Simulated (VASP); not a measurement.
# H13ClO6 in VASP: further runs, part 2 of 2

VASP 6.6.1. The steps go on from the part before.

## Step 5: Single point, PBE+D3(BJ)

The input, INCAR:

```
PREC = Accurate
ENCUT = 520
EDIFF = 1E-6
ISMEAR = -1
SIGMA = 0.05
LREAL = Auto
LASPH = True
NELM = 80
ALGO = Normal
ISIF = 2
LWAVE = False
LCHARG = False
GGA = PE
IVDW = 12
NBANDS = 44
```

The input, KPOINTS:

```
Automatic mesh
0
Gamma
  1 1 1
```

The input, POSCAR:

```
H13ClO6
1.0
    6.6965600000      0.0000000000      0.0000000000
    0.0000000000      6.6965600000      0.0000000000
    0.0000000000      0.0000000000      6.6965600000
O H Cl
6 13 1
Direct
    0.4784546095      0.7566720824      0.5442794509
    0.5687547039      0.9806228870      0.8879932383
    0.2784713345      0.3145047607      0.3485670255
    0.1302907762      0.2827571171      0.7991117828
    0.6015028612      0.3001989081      0.5213423011
    0.8317404757      0.9441116036      0.5003763126
    0.3648888384      0.7968120946      0.6343555497
    0.5866892852      0.8451503458      0.5180868983
    0.5352598946      0.8672213793      0.9939580919
    0.4828598564      1.0739245224      0.9634946898
    0.1893658834      0.2682422020      0.4559057188
    0.2043586558      0.4531132402      0.3128621262
    0.1086976000      0.3555855544      0.9074211237
    0.0671389490      0.3847497820      0.6792741348
    0.7121268233      0.3975175314      0.4850998124
    0.4433022328      0.3374867096      0.4699427766
    0.6455105308      1.1497843669      0.4998237901
    0.8524078034      0.8654294145      0.6321155937
    0.9248778477      0.8419696083      0.4208429403
    0.9458886354      0.5518953015      0.3105176389
```

Started as:

```sh
> cat potpaw_PBE.64/O/POTCAR potpaw_PBE.64/H/POTCAR potpaw_PBE.64/Cl/POTCAR > POTCAR
> mpirun -np 1 vasp_gam > vasp.out
```

Wall time 23 s (1 thread of Intel Xeon Platinum 8488C (Sapphire Rapids), shared host); peak memory 0.32 GiB.

Results (log left out):

```
Free energy                : -91.9129 eV
Pressure                   : -2.5 GPa
Largest force              : 8.307 eV/Å
Band gap on the k mesh     : 3.88 eV, direct
Dispersion energy per atom : -0.028 eV
```

Forces in eV/Å, atoms in the order of the input:
```
O   -2.971 -2.119  0.345
O   -1.562 -1.887  3.359
O    0.033  1.282  0.786
O   -0.644 -0.545 -8.264
O    0.753 -1.380  0.198
O    2.067 -2.613  1.258
H    2.091  0.337 -1.023
H    0.586  1.198  0.382
H    1.191  1.379 -2.303
H    0.381  0.659 -0.831
H   -0.009 -0.271 -0.551
H    0.525 -1.675  0.487
H   -1.028  3.232  5.130
H    1.438 -2.515  3.147
H   -0.636 -0.645 -0.235
H    0.727 -0.456 -1.062
H   -0.118  2.387  0.260
H   -0.707  1.768 -1.382
H   -1.693  1.368  0.196
Cl  -0.425  0.496  0.102
```

Stress tensor (GPa, compression positive):
```
-1.94  1.31  0.19
 1.31 -3.08  3.85
 0.19  3.85 -2.49
```

Levels at points of the mesh, in eV from the valence-band top:
```tsv
k point	band 24	band 25	band 26	band 27	band 28	band 29	band 30	band 31	band 32	band 33
(0.00, 0.00, 0.00)	-0.73	-0.56	-0.46	-0.22	0.00	3.88	6.16	6.86	7.02	7.49
```

## Step 6: Single point, PBE+D3(BJ)

Changes to INCAR since step 5:

```diff
@@ -7,3 +7,3 @@
 LASPH = True
-NELM = 80
+NELM = 60
 ALGO = Normal
```

KPOINTS is that of step 5.

The input, POSCAR:

```
H13ClO6
1.0
    6.6965600000      0.0000000000      0.0000000000
    0.0000000000      6.6965600000      0.0000000000
    0.0000000000      0.0000000000      6.6965600000
O H Cl
6 13 1
Direct
    0.4471250911      0.7610773293      0.5822840384
    0.4578918131      1.0037541663      0.9963324453
    0.3140866355      0.3174316365      0.3848991124
    0.1797938046      0.3408615767      0.7355866296
    0.6782138889      0.2369873487      0.5093062707
    0.8811539059      0.9247583834      0.4298027644
    0.3533754644      0.6385666671      0.5530302125
    0.4058203018      0.8595756627      0.6595475886
    0.6117618598      0.9729174382      1.0300960493
    0.4491410515      1.0500017920      1.1368672871
    0.1691166808      0.2939120982      0.4243074056
    0.3263615946      0.4311616711      0.3066798476
    0.1457166067      0.2550712605      0.8449412833
    0.0592991028      0.4189763102      0.7739197439
    0.7858064439      0.2588194536      0.4200514891
    0.5372459890      0.2466788918      0.4622223948
    0.7178760438      1.0836907308      0.5092017394
    1.0366665870      0.9004623269      0.3665314729
    0.8624278734      0.7787431159      0.4206488107
    0.9560431027      0.5200580597      0.2566392297
```

Potentials or basis: VASP PAW PBE potentials, release 64 (O, H, Cl).

Started as:

```sh
> cat potpaw_PBE.64/O/POTCAR potpaw_PBE.64/H/POTCAR potpaw_PBE.64/Cl/POTCAR > POTCAR
> mpirun -np 1 vasp_gam > vasp.out
```

It took 23 s on 1 thread of Intel Xeon Platinum 8488C (Sapphire Rapids), shared host; peak memory 0.31 GiB.

Results (log left out):

```
Free energy                : -91.0967 eV
Pressure                   : -0.7 GPa
Largest force              : 8.383 eV/Å
Band gap on the k mesh     : 3.41 eV, direct
Dispersion energy per atom : -0.028 eV
```

Forces in eV/Å, atoms in the order of the input:
```
O    1.397 -6.594 -4.985
O    3.946 -0.311  2.198
O    0.150 -3.177  1.544
O   -1.932  0.770  0.776
O   -0.073 -3.119  2.269
O    4.164 -0.880 -1.492
H    1.352  2.810  1.305
H   -2.801  3.782  3.881
H   -2.653  0.055 -1.739
H   -1.372  0.246 -0.506
H    1.757  0.934 -0.462
H   -0.498  1.976 -1.693
H    1.026 -1.632  0.854
H    0.508  0.869 -1.041
H    1.404  2.392 -2.243
H   -1.239  0.823 -0.720
H   -0.236  0.403  0.501
H   -3.637  1.309  1.527
H   -0.942 -0.414  0.087
Cl  -0.323 -0.243 -0.061
```

Stress tensor (GPa, compression positive):
```
-4.29 -0.89 -0.91
-0.89  0.67 -1.07
-0.91 -1.07  1.64
```

Levels at points of the mesh, in eV from the valence-band top:
| k point | band 24 | band 25 | band 26 | band 27 | band 28 | band 29 | band 30 | band 31 | band 32 | band 33 |
| --- | --- | --- | --- | --- | --- | --- | --- | --- | --- | --- |
| (0.00, 0.00, 0.00) | -1.10 | -0.91 | -0.31 | -0.17 | 0.00 | 3.41 | 5.85 | 6.36 | 6.56 | 6.84 |

## Step 7: Molecular dynamics, PBE+D3(BJ)

The input, INCAR:

```
SYSTEM = H13ClO6
PREC     = Accurate       ! precision mode
ENCUT    = 520            ! plane-wave cutoff, eV
EDIFF    = 1E-5           ! SCF threshold, eV
ISMEAR   = -1             ! smearing method
SIGMA    = 0.05           ! smearing width, eV
LREAL    = Auto         
LASPH    = .True.         ! aspherical terms in the spheres
NELM     = 60             ! most SCF steps
ALGO     = Normal         ! electronic algorithm
ISIF     = 2              ! what is computed and relaxed
LWAVE    = .False.        ! write WAVECAR
LCHARG   = .False.        ! write CHGCAR
GGA      = PE             ! functional
IVDW     = 12             ! dispersion correction
IBRION   = 0              ! ionic algorithm
NSW      = 40             ! ionic steps
POTIM    = 0.5            ! step
TEBEG    = 1500.0       
TEEND    = 1500.0       
ISYM     = 0            
NELMIN   = 4            
RANDOM_SEED= 276761 0 0   
MDALGO   = 3            
LANGEVIN_GAMMA= 50 50 50
```

The input, KPOINTS:

```
regular mesh
0
Gamma
  1 1 1
  0 0 0
```

The input, POSCAR:

```
H13ClO6
1.0
    6.6965600000      0.0000000000      0.0000000000
    0.0000000000      6.6965600000      0.0000000000
    0.0000000000      0.0000000000      6.6965600000
O H Cl
6 13 1
Direct
    0.3949558800      0.6271979000      0.4693463500
    0.6264744300      0.9644316100      0.9541760300
    0.2579679800      0.1735393900      0.2870842400
    0.2216682000      0.2197699200      0.8007301400
    0.7517631000      0.2385172400      0.5567905900
    0.8423955700      0.8621380700      0.5648567000
    0.4633636500      0.5692486400      0.5882282900
    0.4876321900      0.5781410300      0.3646036100
    0.5167085400      0.9955809200      0.8931561700
    0.5747746300      0.8576412500      1.0483384900
    0.3426458900      0.2315125400      0.1981402800
    0.2390987500      0.2744327700      0.3878381200
    0.1720691400      0.3221945600      0.7149091400
    0.1306510500      0.1081954200      0.8226170000
    0.7535036800      0.3278265200      0.4347982400
    0.5818921200      0.2253379400      0.5940143400
    0.8297045700      0.9989923700      0.4945562400
    0.6972316800      0.8432688600      0.6268456300
    0.9134552500      0.7179743700      0.4671439500
    0.9482059200      0.5464426800      0.3207569000
```

Started as:

```sh
> cat potpaw_PBE.64/O/POTCAR potpaw_PBE.64/H/POTCAR potpaw_PBE.64/Cl/POTCAR > POTCAR
> mpirun -np 1 vasp_gam > vasp.out
```

Run time: 6.6 min. Hardware: 1 thread of Intel Xeon Platinum 8488C (Sapphire Rapids), shared host; peak memory 0.38 GiB.

Results (log left out):

| Property | Result |
| --- | --- |
| Dispersion energy per atom | -0.028 eV |
